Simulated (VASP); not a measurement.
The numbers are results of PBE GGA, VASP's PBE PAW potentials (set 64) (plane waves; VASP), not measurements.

Input for VASP

### POSCAR
```
SiC(100) slab
1.0
  5.0757650900   0.0000000000   0.0000000000
  0.0000000000   3.0910909860   0.0000000000
  0.0000000000   0.0000000000  31.1157939943
Si C
12 12
Cartesian
  0.0000000000   0.0000000000  22.6964513395
  2.5378825450   1.5455454930  21.8041437152
  0.0000000000   1.5455454930  20.0194973506
  2.5378825450   0.0000000000  19.1271897262
  0.0000000000   0.0000000000  17.3425433617
  2.5378825450   1.5455454930  16.4502046215
  0.0000000000   1.5455454930  14.6655893728
  2.5378825450   0.0000000000  13.7732506326
  0.0000000000   0.0000000000  11.9886042681
  2.5378825450   1.5455454930  11.0962966437
  0.0000000000   1.5455454930   9.3116502791
  2.5378825450   0.0000000000   8.4193426548
  1.9034119087   0.0000000000  22.6964513395
  4.4412944538   1.5455454930  21.8041437152
  1.9034119087   1.5455454930  20.0194973506
  4.4412944538   0.0000000000  19.1271897262
  1.9034119087   0.0000000000  17.3425433617
  4.4412944538   1.5455454930  16.4502046215
  1.9034119087   1.5455454930  14.6655893728
  4.4412944538   0.0000000000  13.7732506326
  1.9034119087   0.0000000000  11.9886042681
  4.4412944538   1.5455454930  11.0962966437
  1.9034119087   1.5455454930   9.3116502791
  4.4412944538   0.0000000000   8.4193426548
```

### KPOINTS
```
Automatic mesh
0
G
 4 7 1
```

### INCAR
```
! general
SYSTEM=SiC(100) slab
PREC  =Normal
ENCUT =450
LREAL =Auto
LASPH =T

! electronic loop
EDIFF =1E-5
NELM  =100
NELMIN=4
ALGO  =Normal

! smearing
ISMEAR=0
SIGMA =0.05

! functional
GGA   =PE

! ions
IBRION=2
NSW   =50
ISIF  =2
EDIFFG=-0.03

! output
LWAVE =T
LCHARG=F

! other
LDIPOL=T
IDIPOL=3
DIPOL =0.5 0.5 0.5
```

POTCAR, in this order: Si C (PBE.64 set). Program: vasp_std.

Problem. What does the run give for the energy per atom (σ→0)?

Solution. 
The energy per atom (σ→0) comes out as -7.337 eV/atom.

OSZICAR:
```
...
DAV:   4    -0.176086667015E+03    0.44247E-05   -0.53254E-05  1704   0.274E-02
  23 F= -.17608667E+03 E0= -.17608667E+03  d E =-.599164E-03
       N       E                     dE             d eps       ncg     rms          rms(c)
DAV:   1    -0.176086926246E+03   -0.25481E-03   -0.62377E-02  1464   0.987E-01    0.591E-02
DAV:   2    -0.176087017534E+03   -0.91288E-04   -0.13613E-03  1912   0.134E-01    0.375E-02
DAV:   3    -0.176087000520E+03    0.17014E-04   -0.78265E-05  1811   0.371E-02    0.244E-02
DAV:   4    -0.176086997655E+03    0.28655E-05   -0.28565E-05  1227   0.201E-02
  24 F= -.17608700E+03 E0= -.17608700E+03  d E =-.330640E-03
```

The cell is a thin slab with vacuum, built from SiC (wurtzite, the rare 2H polytype): (100) face.
